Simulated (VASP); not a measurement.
Given:

```
VN
1.0
    0.00000     2.03795     2.03795
    2.03795     0.00000     2.03795
    2.03795     2.03795     0.00000
V N
1 1
Direct
  0.00000   0.00000   0.00000
  0.50000   0.50000   0.50000
```

Computed with PBEsol GGA, VASP's PBE PAW potentials (set 64) (plane waves; VASP). Run with 600 eV cut-off, 18×18×18 Γ-centred mesh, first-order Methfessel-Paxton smearing of 0.10 eV, potentials V_sv N.

Stress in GPa, positive for a compressed cell; the cube axes lie along x, y and z, and the ions stay on their sites.

```tsv
strain	σxx	σyy	σzz
none	-0.26	-0.26	-0.26
εxx = +0.5 %, εyy = +0.5 %	-4.56	-4.56	-1.67
εxx = -0.5 %, εyy = -0.5 %	4.30	4.30	1.21
εxx = +1.0 %, εyy = +1.0 %	-8.57	-8.57	-3.06
εxx = -1.0 %, εyy = -1.0 %	9.11	9.11	2.83
εxx = +1.5 %, εyy = +1.5 %	-12.29	-12.29	-4.49
εxx = -1.5 %, εyy = -1.5 %	14.18	14.18	4.63
εxx = +2.0 %, εyy = +2.0 %	-15.70	-15.70	-6.00
εxx = -2.0 %, εyy = -2.0 %	19.53	19.53	6.59
```

**Question.** Fit C11 and C12 to these rows, and predict the stress for εxx = +3.0 %, εyy = +3.0 %.

**Answer.** Least squares on Δσ_i = −C11 ε_i − C12 (ε_j + ε_k) over all components shown gives C11 = 728 GPa and C12 = 154 GPa, and so σxx, σyy, σzz = -26.71, -26.71, -9.50 GPa. The run gave -21.58, -21.58, -9.32 GPa; the difference holds the non-linear terms and numerical noise.

Left out are shears, moved atoms, failed runs and, from the fit, strains over 2.5 %.

The compound is VN in the rock salt structure, which distorts at low temperature. The run is not spin-polarised, so no magnetic state was tried. VASP warned that the highest band is occupied, so more bands are needed.
